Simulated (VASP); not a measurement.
Data:

```xyz
4
Lattice="1.9827 -3.4341 0.0000 1.9827 3.4341 0.0000 0.0000 0.0000 5.4185" Properties=species:S:1:pos:R:3 pbc="T T T"
Mn     0.0000     0.0000     2.7093
Mn     0.0000     0.0000     0.0000
Sb     1.9827     1.1447     1.3546
Sb     1.9827    -1.1447     4.0639
```
Starting moments (μB, in the order of the record's atoms Mn Mn Sb Sb): 2.9 2.9 -0.1 -0.1.

These are PBE GGA with D3 dispersion (Becke-Johnson damping), VASP's PBE PAW potentials (set 64) (plane waves; VASP) values and carry that method's errors. Numerical set-up: 520 eV cut-off, 9×9×6 Γ-centred mesh, first-order Methfessel-Paxton smearing of 0.10 eV, potentials Mn_pv Sb.

Q: Give the stress tensor in GPa (positive for a compressed cell).

A: 
```
2.15  0.00  0.00
0.00  2.15  0.00
0.00  0.00  2.24
```
The pressure is its mean diagonal, 2.18 GPa.

The compound is MnSb in the NiAs type structure. This cell is one point of a volume scan, at 0.97 of the reference volume.
